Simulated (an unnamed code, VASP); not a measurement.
# V (V wire along [100], 4 atoms a period): VASP beside the unnamed code

One calculation is typed for both programs; each brings its own data sets. How far apart do they land? Of the first pair: The structure shown is the start of the unnamed-code relaxation below; VASP solves that cell, so the two are compared at the walk's first step.

Calculated with the unnamed code; plane waves, with VASP 6.6.1 beside it; PBE.

## 1. Starting point

The cell holds 4 atoms: 4 V. Cell: a = 9.790 Å, b = 9.790 Å, c = 2.990 Å, α = 90.0°, β = 90.0°, γ = 90.0°. Vacuum lies along a and b. The structure's axis is c.

## 2. The unnamed code: relaxation, PBE

The unnamed code runs on its PAW soft_1 files.

The two programs are compared at the cell with which this relaxation starts, whose forces are those of its first step.

input.yaml

```yaml
crystal:
  lattice:
    - [9.79, 0.0, 0.0]
    - [0.0, 9.79, 0.0]
    - [0.0, 0.0, 2.99]
  atoms:
    - { symbol: V, position: [0.347293156, 0.5, 0.0] }
    - { symbol: V, position: [0.652706844, 0.5, 0.0] }
    - { symbol: V, position: [0.5, 0.347293156, 0.5] }
    - { symbol: V, position: [0.5, 0.652706844, 0.5] }
kpoints:
  mp_grid: { grid: [1, 1, 27] }
scf:
  occupations: { method: fermi_dirac, width: 0.05 }
hamiltonian:
  xc: pbe
  pseudopotentials: { kind: paw, paw: { folder: soft_1 } }
relax:
  cell: { fix: [a, b, alpha, beta, gamma] }
  max_steps: 45
  f_tol: 0.03
```

Launch:

```
> dft run input.yaml --threads 4 --pin off --max-ram 16384MiB --backend cpu --events-out ev --progress --plain --runs-dir out
```

Numbers of over 12 decimals in the logs are rounded to 6 here.

Output:

```text
Engine: dft, x86_64-unknown-linux-gnu
Pseudopotentials: kind: paw
Pseudopotential: V, paw, valence charge 13, recommended cutoff 420 eV (normal), soft_1/V.paw
Functional definition: PBE
  parameter kappa = 0.804
  parameter beta = 0.066725
  exchange = pbe_x(kappa = kappa, mu = beta*pi^2/3)
  correlation = pbe_c(beta = beta)
Crystal: 4 atoms, lattice volume = 286.574 Å³
Basis set: ecut = 420 eV, 5509 PW (Γ), exchange–correlation on 144×144×40 points (8 copies of the dense FFT grid, shifted against one another)
Bands: 32, of which v1, the nominal top of the filled ones, is band 26 counted from 1 (25 counted from 0)
Symmetry: 16 space group operations
Space group: P42/mmc (ITA 131), of the structure as read, at distance tolerance 6.6e-5 Å
k-points: 14 of 27
Non-local potential: V, projectors of the file, l = 0: 3, l = 1: 2, l = 2: 3, l = 3: 1
PAW form: soft (Blöchl's): semilocal exchange-correlation on the pseudo side does not see the compensation charge
PAW one-centre angular grid: V, 590 points (default); XC on 64 Gauss nodes
Initial density: superposition of atomic densities (neutral atoms: chi_scale 0, normalization atom)
Initial wavefunctions: pseudopotential atomic-orbital guess
Functional: x = pbe(κ = 0.804, μ = 0.219515), c = pbe(β = 0.066725)
SCF iter   1: F=—  HF=-11648.808156 eV  |F-HF|=—  |Δ(HF+E_count)|=         —  Δρ=4.31e-2  dr2=2.52e1  ethr=3.10e-3  ⟨swp⟩=8.6  Hψ=2008  notcnv=0
preconditioner: auto → LDOS  [metal: Δε(μ)=0.107 eV  Ē_g=2.764 eV  σ=0.050 eV  W_gap=0.40  n_scr=36 (ndim 8)  ℏωp=9.8 eV  f_vac=0.560  D(μ)=3.46/eV (n_scr^D=20)  β→1.0]
SCF iter   2: F=—  HF=-11657.442067 eV  |F-HF|=—  |Δ(HF+E_count)|=    8.63e0  Δρ=7.72e-2  dr2=1.21e2  ethr=3.10e-3  ⟨swp⟩=6.8  Hψ=2522  notcnv=1  defer=2  recentre
SCF iter   3: F=—  HF=-11643.083568 eV  |F-HF|=—  |Δ(HF+E_count)|=    1.44e1  Δρ=2.33e-2  dr2=5.97e0  ethr=3.10e-3  ⟨swp⟩=6.7  Hψ=2006  notcnv=0
SCF iter   4: F=—  HF=-11642.254016 eV  |F-HF|=—  |Δ(HF+E_count)|=   8.30e-1  Δρ=1.02e-2  dr2=2.00e0  ethr=3.10e-3  ⟨swp⟩=4.9  Hψ=1043  notcnv=0
SCF iter   5: F=—  HF=-11641.961535 eV  |F-HF|=—  |Δ(HF+E_count)|=   2.92e-1  Δρ=7.28e-3  dr2=4.82e-1  ethr=3.10e-3  ⟨swp⟩=3.1  Hψ=764  notcnv=0
SCF iter   6: F=—  HF=-11641.896648 eV  |F-HF|=—  |Δ(HF+E_count)|=   6.49e-2  Δρ=1.49e-3  dr2=2.32e-2  ethr=9.27e-4  ⟨swp⟩=3.8  Hψ=781  notcnv=0  defer=1
SCF iter   7: F=—  HF=-11641.895813 eV  |F-HF|=—  |Δ(HF+E_count)|=   8.35e-4  Δρ=8.70e-4  dr2=9.77e-3  ethr=4.46e-5  ⟨swp⟩=3.5  Hψ=711  notcnv=0  defer=1
SCF iter   8: F=—  HF=-11641.894639 eV  |F-HF|=—  |Δ(HF+E_count)|=   1.17e-3  Δρ=3.28e-4  dr2=1.01e-3  ethr=1.88e-5  ⟨swp⟩=2.3  Hψ=636  notcnv=0
SCF iter   9: F=—  HF=-11641.894532 eV  |F-HF|=—  |Δ(HF+E_count)|=   1.07e-4  Δρ=1.28e-4  dr2=1.61e-4  ethr=1.95e-6  ⟨swp⟩=1.9  Hψ=510  notcnv=0
SCF iter  10: F=—  HF=-11641.894508 eV  |F-HF|=—  |Δ(HF+E_count)|=   2.42e-5  Δρ=1.20e-5  dr2=1.05e-6  ethr=3.10e-7  ⟨swp⟩=2.1  Hψ=585  notcnv=0
SCF iter  11: F=—  HF=-11641.894679 eV  |F-HF|=—  |Δ(HF+E_count)|=   1.71e-4  Δρ=3.06e-6  dr2=3.92e-8  ethr=1.92e-10  ⟨swp⟩=4.4  Hψ=1967  notcnv=0
SCF iter  12: F=-11641.894679 eV  HF=-11641.894679 eV  |F-HF|=1.48e-8  |Δ(HF+E_count)|=   1.02e-8  Δρ=1.54e-6  dr2=1.82e-8  ethr=7.53e-11  ⟨swp⟩=2.7  Hψ=1536  notcnv=0
SCF 1 converged in 12 iterations: F = -11641.894679 eV  dr2 = 1.82e-8
  greatest PAW one-centre occupation: 1.000 electrons in one spin orbital (limit 2), on the V atom at site 3 (counted from 0), in its partial waves of l = 0
relax step   1: F+E_penalty+E_count = -11641.89467893 eV  Δ(F+E_penalty+E_count) = +0.000e0 eV  max|allowed force component| = 2.774e0 eV/Å  Δτ_max = 0.0000 Å  P = -4.889 GPa  Ω = 286.574 Å³  fix = [a, b, alpha, beta, gamma]  reactions: a -4.616, b -4.616 GPa  (12 SCF iters, dr2 threshold 1.00e-7 eV, accepted)
[...]
relax step   3: F+E_penalty+E_count = -11643.13980370 eV  Δ(F+E_penalty+E_count) = -3.803e-2 eV  max|allowed force component| = 4.709e-1 eV/Å  Δτ_max = 0.0617 Å  P = -0.299 GPa  Ω = 270.083 Å³  energy of the carried Pulay correction = +1.848e-3 eV  fix = [a, b, alpha, beta, gamma]  reactions: a -0.714, b -0.714 GPa  (7 SCF iters, dr2 threshold 4.00e-7 eV, accepted)
[...]
relax step   4: F+E_penalty+E_count = -11643.17001845 eV  Δ(F+E_penalty+E_count) = -3.021e-2 eV  max|allowed force component| = 5.660e-2 eV/Å  Δτ_max = 0.0229 Å  P = -0.050 GPa  Ω = 273.874 Å³  energy of the carried Pulay correction = +1.413e-3 eV  fix = [a, b, alpha, beta, gamma]  reactions: a -0.040, b -0.040 GPa  (6 SCF iters, dr2 threshold 4.00e-7 eV, accepted)
[...]
relax step   5: F+E_penalty+E_count = -11643.17027327 eV  Δ(F+E_penalty+E_count) = -2.548e-4 eV  max|allowed force component| = 6.153e-3 eV/Å  Δτ_max = 0.0020 Å  P = +0.017 GPa  Ω = 273.853 Å³  energy of the carried Pulay correction = +1.416e-3 eV  fix = [a, b, alpha, beta, gamma]  reactions: a +0.039, b +0.039 GPa  (5 SCF iters, dr2 threshold 2.00e-7 eV, accepted)
[...]
relax step   6: F+E_penalty+E_count = -11643.16784044 eV  Δ(F+E_penalty+E_count) = +2.433e-3 eV  max|allowed force component| = 4.636e-3 eV/Å  Δτ_max = 0.0000 Å  P = +0.028 GPa  Ω = 273.853 Å³  fix = [a, b, alpha, beta, gamma]  reactions: a +0.049, b +0.049 GPa  stress off target by 1.46e-2 GPa on what of the cell is left free  SCF on the basis re-selected at this cell (its energy is not comparable with the rows above)  (7 SCF iters)
basis re-selected at this cell: Δ(F+E_penalty+E_count) = +2.433e-3 eV, ΔP = +0.011 GPa vs the last step (what re-selecting the basis moved, of the pressure what is left beyond the Pulay correction that the steps carried, after the strain that the cell walked since its last selection, with what the two solves' SCF thresholds leave and, on support functions, any second-order correction that the steps lacked; it is no m [...]
SCF converged after 7 iterations
Free energy (F): -11643.167840 eV
Harris-Foulkes:  -11643.167840 eV  (|F-HF|=1.27e-11)
Internal energy: -11643.136982 eV  (E = F + TS)
E sigma→0 (E₀):  -11643.152411 eV
Entropy (-TS):   -0.030858 eV (-7.714 meV/atom)
Fermi energy:    0.837558 eV
--- Per-component energies (eV) ---
  E_band       = -1408.993840
  E_kinetic    = 1181.877438
  E_local      = -19428.828778  (includes V_loc(G=0)·N_el)
  E_nonlocal   = 340.413901
  E_hartree    = 8964.897408
  E_xc         = -454.381307
  E_vxc        = -574.184293  (∫ρ·V_xc dr)
  E_paw        = -4507.616487  (= ΣΔE_a)
  E_vpaw       = -858.071580  (= ΣTr[D̂ρ^β])
  E_aug_tail   = 0.004249  (compensation charges beyond the density's cutoff)
  E_ewald      = 2260.496592
  E_smearing   = -0.030858  (= −TS)
  E_closure    = -0.000000  (closes the sum)
  Σ components = -11643.167840   (vs F -11643.167840, Δ=0.00e0)
--- Forces (eV/Å), atoms counted from 1 ---
  atom   1  V      0.00463553     0.00000000    -0.00000000
  atom   2  V     -0.00463553    -0.00000000     0.00000000
  atom   3  V      0.00000000     0.00463553    -0.00000000
  atom   4  V     -0.00000000    -0.00463553     0.00000000
  max |Σ_I F_I| component: 8.67e-19 eV/Å
--- Stress (GPa, compression-positive) ---
        0.049257       0.000000       0.000000
        0.000000       0.049257      -0.000000
        0.000000      -0.000000      -0.014563
  P = ⅓ Tr σ = 0.0280 GPa (0.280 kbar)
--- Relaxed structure (5 steps of the walk, 5 accepted, 1 SCFs on fresh bases) ---
  F+E_penalty+E_count = -11643.16784044 eV   max|allowed force component| = 4.636e-3 eV/Å   (the final SCF, on the basis selected at the relaxed cell)
  cell:  # Å, volume = 273.8530 Å³
    - [9.79, 0, 0]
    - [0, 9.79, 0]
    - [0, 0, 2.857275]
  atoms:
    - { symbol: V, position: [0.363500, 0.5, 0] }
    - { symbol: V, position: [0.636500, 0.5, 0] }
    - { symbol: V, position: [0.5, 0.363500, 0.5] }
    - { symbol: V, position: [0.5, 0.636500, 0.5] }
```

It took 12 s on 4 threads of Intel Xeon Platinum 8488C (Sapphire Rapids), shared host; peak memory 0.69 GiB.

In the SCF lines HF is the Harris–Foulkes energy and dr2 the Hartree energy of the density residual, in eV; the loop may stop once dr2 is under the threshold and the program's other checks hold. Hψ counts applications of the Hamiltonian.

## 3. VASP: single point, PBE, start cell, pair 1

The same cell, functional, mesh and smearing now go to VASP, with its own data sets.

Lines of VASP's logs that name or quote its potential files are left out.

INCAR

```
SYSTEM = V
PREC = Accurate
ENCUT = 400
EDIFF = 1E-06
NELM = 120
ISMEAR = -1
SIGMA = 0.05
LREAL = .FALSE.
ALGO = Normal
GGA = PE
NBANDS = 32
LASPH = .TRUE.
LORBIT = 11
LWAVE = .FALSE.
LCHARG = .FALSE.
ISIF = 2
GGA_COMPAT = .FALSE.
EFERMI = MIDGAP
```

POSCAR

```
V
1.0
    9.7900000000      0.0000000000      0.0000000000
    0.0000000000      9.7900000000      0.0000000000
    0.0000000000      0.0000000000      2.9900000000
V
4
Direct
    0.3472931563      0.5000000000      0.0000000000
    0.6527068437      0.5000000000      0.0000000000
    0.5000000000      0.3472931563      0.5000000000
    0.5000000000      0.6527068437      0.5000000000
```

KPOINTS

```
Automatic mesh
0
Gamma
1 1 27
0 0 0
```

Potentials, in the order of the species: V_sv (PBE family, release 64).

Launch:

```
> mpirun -np 1 vasp_std
```

Output:

```text
[banner, memory and clock lines left out]
running    1 mpi-ranks, on    1 nodes
 distrk:  each k-point on    1 cores,    1 groups
 distr:  one band on    1 cores,    1 groups

 POSCAR found type information on POSCAR V
 POSCAR found :  1 types and       4 ions
 LDA part: xc-table for (Slater+PW92), standard interpolation
 POSCAR, INCAR and KPOINTS ok, starting setup
 FFT: planning ... GRIDC
 FFT: planning ... GRID_SOFT
 FFT: planning ... GRID
 WAVECAR not read
 entering main loop
       N       E                     dE             d eps       ncg     rms          rms(c)
DAV:   1     0.440111470753E+03    0.44011E+03   -0.29752E+04  1352   0.113E+03
DAV:   2    -0.139126963796E+02   -0.45402E+03   -0.44758E+03   968   0.419E+02
DAV:   3    -0.343889716189E+02   -0.20476E+02   -0.19927E+02  1280   0.841E+01
DAV:   4    -0.350078187934E+02   -0.61885E+00   -0.61453E+00  1216   0.126E+01
DAV:   5    -0.350319535950E+02   -0.24135E-01   -0.24096E-01  1184   0.194E+00    0.240E+01
DAV:   6    -0.290024964238E+02    0.60295E+01   -0.23994E+01  1008   0.375E+01    0.388E+00
DAV:   7    -0.283067573133E+02    0.69574E+00   -0.25571E+00  1160   0.901E+00    0.177E+00
DAV:   8    -0.282324469520E+02    0.74310E-01   -0.38647E-01  1272   0.306E+00    0.110E+00
DAV:   9    -0.282416819999E+02   -0.92350E-02   -0.88568E-02  1136   0.247E+00    0.690E-01
DAV:  10    -0.282334543147E+02    0.82277E-02   -0.55920E-02  1168   0.132E+00    0.223E-01
DAV:  11    -0.282384648510E+02   -0.50105E-02   -0.46335E-03  1160   0.425E-01    0.115E-01
DAV:  12    -0.282434289373E+02   -0.49641E-02   -0.42317E-03  1096   0.276E-01    0.530E-02
DAV:  13    -0.282450721904E+02   -0.16433E-02   -0.75692E-04  1208   0.206E-01    0.267E-02
DAV:  14    -0.282458603414E+02   -0.78815E-03   -0.17171E-04  1080   0.709E-02    0.121E-02
DAV:  15    -0.282461740007E+02   -0.31366E-03   -0.52185E-05  1120   0.537E-02    0.787E-03
DAV:  16    -0.282461927076E+02   -0.18707E-04   -0.10934E-05   912   0.292E-02    0.256E-03
DAV:  17    -0.282461942344E+02   -0.15268E-05   -0.22705E-06   896   0.809E-03    0.179E-03
DAV:  18    -0.282461940183E+02    0.21607E-06   -0.40806E-07   784   0.465E-03
   1 F= -.28246194E+02 E0= -.28219734E+02  d E =-.529197E-01
```

(Part 1 of 2 ends here.)

[Lines on the potential files, build, host, timing and source positions are cut from VASP's logs without a mark.]

[Logs are printed without paths, hosts, clocks, repeated set-up lines and the standing remarks that a program may print on its own settings, such as how far it seeks lower states.]

[Hosts, paths, dates, database ids (printed as entryN), source tags and the programs' standing remarks are cut or masked in the printed files.]

[VASP runs that did not converge can be left out without a line of their own.]
